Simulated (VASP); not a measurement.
Method: PBE GGA, VASP's PBE PAW potentials (set 64) (plane waves; VASP).

A VASP calculation is set up with these files.

### KPOINTS
```
Regular mesh
0
Gamma
9 9 9
0 0 0
```

File POSCAR:
```
AuZn
1
    3.2130000000     0.0000000000     0.0000000000
    0.0000000000     3.2130000000     0.0000000000
    0.0000000000     0.0000000000     3.2130000000
Zn Au
1 1
Direct
  0.5373482726   0.5155617803   0.5000000000
  0.0000000000   0.0000000000   0.0000000000
```

### INCAR
```
ALGO = Normal
EDIFF = 1E-6
EDIFFG = -0.01
ENCUT = 400
GGA = PE
IBRION = 2
ISIF = 2
ISMEAR = 1
LASPH = .True.
LCHARG = .False.
LMAXMIX = 6
LREAL = .False.
LWAVE = .False.
NELM = 100
NSW = 40
PREC = Accurate
SIGMA = 0.1
SYSTEM = AuZn
```

POTCAR, in this order: Zn Au (PBE.64 set). Program: vasp_std.

Output of the run:

### OSZICAR
```
       N       E                     dE             d eps       ncg     rms          rms(c)
DAV:   1     0.110048146654E+03    0.11005E+03   -0.10024E+04  6278   0.163E+03
DAV:   2    -0.165622978040E+01   -0.11170E+03   -0.10813E+03  6507   0.304E+02
DAV:   3    -0.511925260755E+01   -0.34630E+01   -0.34530E+01  7396   0.642E+01
DAV:   4    -0.514074459672E+01   -0.21492E-01   -0.21490E-01  7207   0.439E+00
DAV:   5    -0.514099938307E+01   -0.25479E-03   -0.25479E-03  7585   0.478E-01    0.734E+00
DAV:   6    -0.474599925936E+01    0.39500E+00   -0.14420E+00  6346   0.142E+01    0.480E+00
DAV:   7    -0.472281531250E+01    0.23184E-01   -0.30998E-02  8528   0.382E+00    0.263E+00
DAV:   8    -0.471476779025E+01    0.80475E-02   -0.10891E-02  7725   0.122E+00    0.162E-01
DAV:   9    -0.471479505486E+01   -0.27265E-04   -0.42412E-04  6787   0.228E-01    0.828E-02
DAV:  10    -0.471480253738E+01   -0.74825E-05   -0.56595E-05  7564   0.103E-01    0.164E-02
DAV:  11    -0.471480322656E+01   -0.68919E-06   -0.10742E-05  6892   0.741E-02    0.545E-03
DAV:  12    -0.471480301916E+01    0.20741E-06   -0.57702E-07  3425   0.207E-02
   1 F= -.47148030E+01 E0= -.47147085E+01  d E =-.471480E+01
       N       E                     dE             d eps       ncg     rms          rms(c)
DAV:   1    -0.472265852992E+01   -0.78553E-02   -0.30458E+00  6150   0.135E+01    0.681E-02
DAV:   2    -0.472450440753E+01   -0.18459E-02   -0.18549E-02  7060   0.134E+00    0.733E-02
DAV:   3    -0.472449059443E+01    0.13813E-04   -0.25293E-04  7480   0.133E-01    0.680E-02
DAV:   4    -0.472440501395E+01    0.85580E-04   -0.97192E-05  6822   0.673E-02    0.351E-02
DAV:   5    -0.472438865923E+01    0.16355E-04   -0.22365E-04  6451   0.881E-02    0.200E-02
DAV:   6    -0.472438262577E+01    0.60335E-05   -0.11577E-05  6451   0.239E-02    0.925E-03
DAV:   7    -0.472438124028E+01    0.13855E-05   -0.67737E-06  6619   0.183E-02    0.432E-04
DAV:   8    -0.472438124082E+01   -0.54342E-09   -0.65104E-08  3299   0.238E-03
   2 F= -.47243812E+01 E0= -.47242259E+01  d E =-.957822E-02
       N       E                     dE             d eps       ncg     rms          rms(c)
DAV:   1    -0.472194380903E+01    0.24374E-02   -0.25068E+01  6157   0.394E+01    0.194E-01
DAV:   2    -0.473747259870E+01   -0.15529E-01   -0.15634E-01  6997   0.388E+00    0.198E-01
DAV:   3    -0.473732052308E+01    0.15208E-03   -0.19983E-03  7459   0.395E-01    0.180E-01
DAV:   4    -0.473658544236E+01    0.73508E-03   -0.11592E-03  6598   0.209E-01    0.729E-02
DAV:   5    -0.473652141097E+01    0.64031E-04   -0.93486E-04  6528   0.204E-01    0.417E-02
DAV:   6    -0.473649603251E+01    0.25378E-04   -0.73473E-05  6584   0.598E-02    0.139E-02
DAV:   7    -0.473649381418E+01    0.22183E-05   -0.10487E-05  7025   0.242E-02    0.225E-03
DAV:   8    -0.473649381212E+01    0.20577E-08   -0.22446E-07  3327   0.398E-03
   3 F= -.47364938E+01 E0= -.47362632E+01  d E =-.216908E-01
       N       E                     dE             d eps       ncg     rms          rms(c)
DAV:   1    -0.473649069324E+01    0.31209E-05   -0.46778E-02  6192   0.167E+00    0.760E-03
DAV:   2    -0.473651835353E+01   -0.27660E-04   -0.27780E-04  6913   0.163E-01    0.848E-03
DAV:   3    -0.473651819556E+01    0.15797E-06   -0.38278E-06  7227   0.163E-02
   4 F= -.47365182E+01 E0= -.47362875E+01  d E =-.217152E-01
```

**OUTCAR**
```
------------------------ aborting loop because EDIFF is reached ----------------------------------------
  FORCE on cell =-STRESS in cart. coord.  units (eV):
  Direction    XX          YY          ZZ          XY          YZ          ZX
  --------------------------------------------------------------------------------------
  Total       -0.5378076     -0.5370510     -0.5378261     -0.0001451      0.0000000      0.0000000
  in kB      -25.9779778    -25.9414307    -25.9788708     -0.0070090      0.0000000      0.0000000
  external PRESSURE =     -25.9660931 kB  Pullay stress =       0.0000000 kB
  volume of cell :       33.17
      direct lattice vectors                 reciprocal lattice vectors
     3.213000000  0.000000000  0.000000000     0.311235605  0.000000000  0.000000000
     0.000000000  3.213000000  0.000000000     0.000000000  0.311235605  0.000000000
     0.000000000  0.000000000  3.213000000     0.000000000  0.000000000  0.311235605
 POSITION                                       TOTAL-FORCE (eV/Angst)
 -----------------------------------------------------------------------------------
      1.66727      1.63004      1.60650        -0.004253      0.006526      0.000000
      0.05923      0.02646      0.00000         0.004253     -0.006526      0.000000
 -----------------------------------------------------------------------------------
    total drift:                                0.003543      0.000128      0.000007
  FREE ENERGIE OF THE ION-ELECTRON SYSTEM (eV)
  ---------------------------------------------------
  free  energy   TOTEN  =        -4.7365181956 eV

  energy  without entropy=       -4.7358259645  energy(sigma->0) =       -4.73628745

 reached required accuracy - stopping structural energy minimisation
```
(Selected blocks of OUTCAR.)

### CONTCAR
```
AuZn
   1.00000000000000
     3.2130000000000001    0.0000000000000000    0.0000000000000000
     0.0000000000000000    3.2130000000000001    0.0000000000000000
     0.0000000000000000    0.0000000000000000    3.2130000000000001
  Zn              Au
     1     1
Direct
     0.5189127685948569    0.5073276589097133    0.5000000000000000
     0.0184355040051423    0.0082341213902838    0.0000000000000000
```

The compound is AuZn in the CsCl type structure. In the starting cell atoms are displaced from their ideal sites. This run relaxes the ions in a fixed cell. Symmetry was kept, so distortions that lower it aren't found. The electron count is odd and the run is not spin-polarised, which forces a metal.
